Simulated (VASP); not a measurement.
Input:

```
MgI2
1.0
    4.15246     0.00000     0.00000
   -2.07623     3.59614     0.00000
    0.00000     0.00000     7.03254
Mg I
1 2
Direct
  0.00000   0.00000   0.00000
  0.33333   0.66667   0.23408
  0.66667   0.33333   0.76592
```

Calculation: PBE GGA, VASP's PBE PAW potentials (set 64) (plane waves; VASP). Run with 300 eV cut-off, 7×7×4 Γ-centred mesh, Gaussian smearing of 0.010 eV, potentials Mg I.

Energy and stress use the plane-wave basis of the starting cell.

Question: The ions, cell shape and volume are relaxed. Which structure does the run end with?

Answer: 
```
MgI2
1.0
    4.20141     0.00000     0.00000
   -2.10071     3.63853     0.00000
    0.00000     0.00000     7.83027
Mg I
1 2
Cartesian
  0.00000   0.00000   0.00000
  0.00000   2.42569   1.67261
  2.10071   1.21284   6.15766
```
Space group P-3m1 (164), at a tolerance of 0.03 Å.

Question: How do energy and volume change from the first to the last step?

Answer: The energy (σ→0) changes by -10.3 meV/atom and the volume by +14.0 %, in 17 ionic steps.

```json
[
 {"step": "1", "E(σ→0) (eV)": "-7.7071", "max force (eV/Å)": "0.167", "pressure (GPa)": "1.33", "volume (Å³)": "105.02"},
 {"step": "2", "E(σ→0) (eV)": "-7.7256", "max force (eV/Å)": "0.089", "pressure (GPa)": "-0.02", "volume (Å³)": "109.51"},
 {"step": "3", "E(σ→0) (eV)": "-7.7257", "max force (eV/Å)": "0.077", "pressure (GPa)": "0.02", "volume (Å³)": "109.29"},
 {"step": "4", "E(σ→0) (eV)": "-7.7257", "max force (eV/Å)": "0.072", "pressure (GPa)": "0.05", "volume (Å³)": "109.20"},
 {"step": "5", "E(σ→0) (eV)": "-7.7264", "max force (eV/Å)": "0.069", "pressure (GPa)": "0.06", "volume (Å³)": "109.41"},
 {"step": "6", "E(σ→0) (eV)": "-7.7283", "max force (eV/Å)": "0.059", "pressure (GPa)": "0.06", "volume (Å³)": "110.02"},
 {"step": "7", "E(σ→0) (eV)": "-7.7315", "max force (eV/Å)": "0.039", "pressure (GPa)": "0.05", "volume (Å³)": "111.25"},
 {"step": "8", "E(σ→0) (eV)": "-7.7355", "max force (eV/Å)": "0.001", "pressure (GPa)": "0.08", "volume (Å³)": "113.71"},
 {"step": "9", "E(σ→0) (eV)": "-7.7368", "max force (eV/Å)": "0.080", "pressure (GPa)": "0.22", "volume (Å³)": "118.62"},
 {"step": "10", "E(σ→0) (eV)": "-7.7378", "max force (eV/Å)": "0.032", "pressure (GPa)": "0.03", "volume (Å³)": "119.93"},
 {"step": "11", "E(σ→0) (eV)": "-7.7379", "max force (eV/Å)": "0.011", "pressure (GPa)": "-0.04", "volume (Å³)": "120.51"},
 {"step": "12", "E(σ→0) (eV)": "-7.7379", "max force (eV/Å)": "0.013", "pressure (GPa)": "-0.04", "volume (Å³)": "120.47"},
 {"step": "13", "E(σ→0) (eV)": "-7.7378", "max force (eV/Å)": "0.023", "pressure (GPa)": "-0.02", "volume (Å³)": "120.20"},
 {"step": "14", "E(σ→0) (eV)": "-7.7378", "max force (eV/Å)": "0.028", "pressure (GPa)": "0.01", "volume (Å³)": "120.07"},
 {"step": "15", "E(σ→0) (eV)": "-7.7378", "max force (eV/Å)": "0.024", "pressure (GPa)": "0.01", "volume (Å³)": "120.17"},
 {"step": "16", "E(σ→0) (eV)": "-7.7380", "max force (eV/Å)": "0.019", "pressure (GPa)": "0.00", "volume (Å³)": "120.05"},
 {"step": "17", "E(σ→0) (eV)": "-7.7381", "max force (eV/Å)": "0.003", "pressure (GPa)": "0.02", "volume (Å³)": "119.70"}
]
```

The structure comes from a computed database's MgI2 entry; how it stands against other phases isn't given here. This run relaxes it. MgI2 is layered, and PBE without a dispersion correction barely binds the layers, so the relaxed c axis and volume come out too large. Symmetry was kept, so distortions that lower it aren't found. The run is one of a series of settings (EDIFFG = -0.01, IBRION = 2, ISIF = 3, NSW = 50 against the base run), some of them coarse on purpose.
